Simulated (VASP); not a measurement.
OSZICAR of a VASP run on AlGa$_{31}$As$_{32}$:

### OSZICAR
```
       N       E                     dE             d eps       ncg     rms          rms(c)
DAV:   1    -0.307440782586E+03   -0.30744E+03   -0.22041E+01   324   0.125E+01    0.146E+01
DAV:   2    -0.307564666221E+03   -0.12388E+00   -0.54178E-01   378   0.116E+00    0.110E+01
DAV:   3    -0.307513771769E+03    0.50894E-01   -0.29600E-02   378   0.304E-01    0.685E+00
DAV:   4    -0.307494755719E+03    0.19016E-01   -0.13350E-02   369   0.190E-01    0.397E+00
DAV:   5    -0.307488780363E+03    0.59754E-02   -0.40378E-03   378   0.102E-01    0.228E+00
DAV:   6    -0.307486725895E+03    0.20545E-02   -0.89516E-04   351   0.541E-02    0.130E+00
DAV:   7    -0.307486012756E+03    0.71314E-03   -0.26882E-04   342   0.323E-02    0.738E-01
DAV:   8    -0.307485786399E+03    0.22636E-03   -0.99624E-05   342   0.201E-02    0.414E-01
DAV:   9    -0.307485722333E+03    0.64066E-04   -0.32839E-05   270   0.119E-02    0.230E-01
DAV:  10    -0.307485708506E+03    0.13827E-04   -0.11727E-05   180   0.750E-03    0.130E-01
DAV:  11    -0.307485708421E+03    0.85208E-07   -0.46389E-06   180   0.455E-03
   1 F= -.30748571E+03 E0= -.30748571E+03  d E =-.312257E-15
```

Question: Which electronic solver shows in the log?

Answer: It is blocked Davidson (ALGO = Normal, or the opening steps of other solvers). The INCAR had ALGO = Normal.

Question: Can the final energy be trusted as converged?

Answer: The run converged. It stopped with EDIFF = 1E-5, NELM = 50 (HSE06 screened hybrid, plane waves, VASP's PBE PAW potentials (set 64)). The cell is charged, with a uniform compensating background. The supercell is sampled at Γ alone, which is coarse: total energies, pressure and levels can be off, energies of defects by several tenths of an eV.

The cell is a supercell with a defect, built from GaAs (zinc blende): Al_Ga, charge -2. Al has as many valence electrons as the Ga it replaces, so the two extra electrons fill the bottom of the conduction band, not a level bound to the defect. The cell's shape comes from a PBE relaxation. The run is not spin-polarised, so no state with unpaired spins was tried.
